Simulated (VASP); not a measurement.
Given:

```
CELL_PARAMETERS angstrom
     -1.92541     1.92541     4.73259
      1.92541    -1.92541     4.73259
      1.92541     1.92541    -4.73259
ATOMIC_POSITIONS crystal
  Li 0.00000 0.00000 0.00000
  Cu 0.75000 0.25000 0.50000
  Cu 0.25000 0.75000 0.50000
  P  0.61266 0.61266 0.00000
  P  0.38734 0.38734 0.00000
```

Computed with PBE GGA + U (Dudarev), VASP's PBE PAW potentials (set 64) (plane waves; VASP). Settings: 520 eV cut-off, 10×10×10 Γ-centred mesh, first-order Methfessel-Paxton smearing of 0.10 eV, potentials Li_sv Cu P, U − J: Cu 5.00 eV.

### Question
Which forces act on the atoms, in eV/Å?

### Answer

```csv
atom,Fx,Fy,Fz
Li1,0.000,0.000,0.000
Cu2,0.000,0.000,0.000
Cu3,0.000,0.000,0.000
P4,0.000,0.000,-0.131
P5,0.000,0.000,0.131
```

### Question
Give the stress tensor in GPa (positive for a compressed cell).

### Answer

```
2.41  0.00  0.00
0.00  2.41  0.00
0.00  0.00  3.30
```
The pressure is its mean diagonal, 2.70 GPa.

The structure comes from a computed database's Cu2LiP2 entry (I4/mmm); how it stands against other phases isn't given here. The cell was not relaxed at this level. The run is one of a series of settings (LDAU = .TRUE., LDAUJ = 0 0 0, LDAUL = -1 2 -1, LDAUTYPE = 2, LDAUU = 0 5.0 0 against the base run), some of them coarse on purpose. The electron count is odd and the run is not spin-polarised, which forces a metal.
